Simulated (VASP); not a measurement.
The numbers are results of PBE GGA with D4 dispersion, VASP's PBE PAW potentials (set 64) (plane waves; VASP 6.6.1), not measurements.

VASP ran on this input.

### INCAR
```
ISMEAR  =  0
LORBIT  =  11
IVDW  =  13   ! D4
ENCUT  =  520   ! plane-wave cut-off (eV)
LMAXMIX  =  4
ALGO  =  Normal   ! blocked Davidson
NELM  =  100
LCHARG  =  .False.
GGA  =  PE
ICHARG  =  11   ! fixed density
EDIFF  =  1E-7
PREC  =  Accurate
LASPH  =  .True.   ! aspherical one-centre terms
LREAL  =  .False.   ! projection in real space or not
SYSTEM  =  Nb
LWAVE  =  .False.
SIGMA  =  0.05   ! width (eV)
```

**POSCAR**
```
Nb
1.0
 -1.6450890291   1.6450890291   1.6450890291
  1.6450890291  -1.6450890291   1.6450890291
  1.6450890291   1.6450890291  -1.6450890291
Nb
1
Direct
  0.0000000000   0.0000000000   0.0000000000
```

**KPOINTS**
```
k-points along high-symmetry lines
15
Line-mode
Reciprocal
  0.000000   0.000000   0.000000 ! GAMMA
  0.500000  -0.500000   0.500000 ! H

  0.500000  -0.500000   0.500000 ! H
  0.000000  -0.000000   0.500000 ! N

  0.000000  -0.000000   0.500000 ! N
  0.000000   0.000000   0.000000 ! GAMMA

  0.000000   0.000000   0.000000 ! GAMMA
  0.250000   0.250000   0.250000 ! P

  0.250000   0.250000   0.250000 ! P
  0.500000  -0.500000   0.500000 ! H

  0.250000   0.250000   0.250000 ! P
  0.000000  -0.000000   0.500000 ! N
```

POTCAR, in this order: Nb_sv (PBE.64 set). Program: vasp_std. Read from the step before: CHGCAR.

Output

**OSZICAR**
```
       N       E                     dE             d eps       ncg     rms          rms(c)
DAV:   1     0.117965158060E+03    0.11797E+03   -0.75708E+03  1808   0.129E+03
DAV:   2    -0.545923193972E+01   -0.12342E+03   -0.11964E+03  1922   0.449E+02
DAV:   3    -0.107646885021E+02   -0.53055E+01   -0.50515E+01  2706   0.789E+01
DAV:   4    -0.110508160513E+02   -0.28613E+00   -0.28069E+00  2388   0.166E+01
DAV:   5    -0.110649183903E+02   -0.14102E-01   -0.14066E-01  2820   0.279E+00
DAV:   6    -0.110651642531E+02   -0.24586E-03   -0.24555E-03  2464   0.329E-01
DAV:   7    -0.110651678589E+02   -0.36057E-05   -0.36056E-05  2730   0.380E-02
DAV:   8    -0.110651679718E+02   -0.11292E-06   -0.11329E-06  2254   0.536E-03
DAV:   9    -0.110651679763E+02   -0.45459E-08   -0.27546E-08  1962   0.811E-04
   1 F= -.11402518E+02 E0= -.11399570E+02  d E =-.589657E-02
```

OUTCAR:
```
 val. band max:       11.7019715135   @ k =   0.0000   0.0000   0.0000

 cond. band min:      11.7499113655   @ k =   0.0357  -0.0357   0.0357



 k-point     1 :       0.0000    0.0000    0.0000
  band No.  band energies     occupation
      1     -43.0149      2.00000
      2     -18.2872      2.00000
      3     -18.2872      2.00000
      4     -18.2872      2.00000
      5       5.3717      2.00000
      6      11.7020      1.12634
      7      11.7020      1.12633
      8      11.7020      1.12633
      9      14.6493      0.00000
     10      14.6493      0.00000

 k-point     2 :       0.0357   -0.0357    0.0357
  band No.  band energies     occupation
      1     -43.0086      2.00000
      2     -18.3141      2.00000
      3     -18.2988      2.00000
      4     -18.2988      2.00000
      5       5.4794      2.00000
      6      11.6894      1.39342
      7      11.6894      1.39341
      8      11.7499      0.23133
      9      14.4825      0.00000
     10      14.7047      0.00000

 k-point     3 :       0.0714   -0.0714    0.0714
  band No.  band energies     occupation
      1     -42.9902      2.00000
      2     -18.3906      2.00000
      3     -18.3330      2.00000
      4     -18.3330      2.00000
      5       5.7939      2.00000
      6      11.6619      1.80373
      7      11.6619      1.80372
      8      11.8929      0.00000
      9      14.0215      0.00000
     10      14.8656      0.00000

 k-point     4 :       0.1071   -0.1071    0.1071
  band No.  band energies     occupation
      1     -42.9609      2.00000
      2     -18.5059      2.00000
      3     -18.3883      2.00000
      4     -18.3883      2.00000
      5       6.2882      2.00000
      6      11.6459      1.91925
      7      11.6459      1.91925
      8      12.1286      0.00000
      9      13.3570      0.00000
     10      15.1127      0.00000

 k-point     5 :       0.1429   -0.1429    0.1429
  band No.  band energies     occupation
...
```

The density is held fixed in this step, so its total energy and stress have no physical meaning. The occupations and the two band edges aren't physical either: they follow from a Fermi level set on the k-points of the path alone, not on a full mesh. Nb is a metal, and the edges mark no gap.

The compound is Nb in the bcc structure. It was relaxed first.
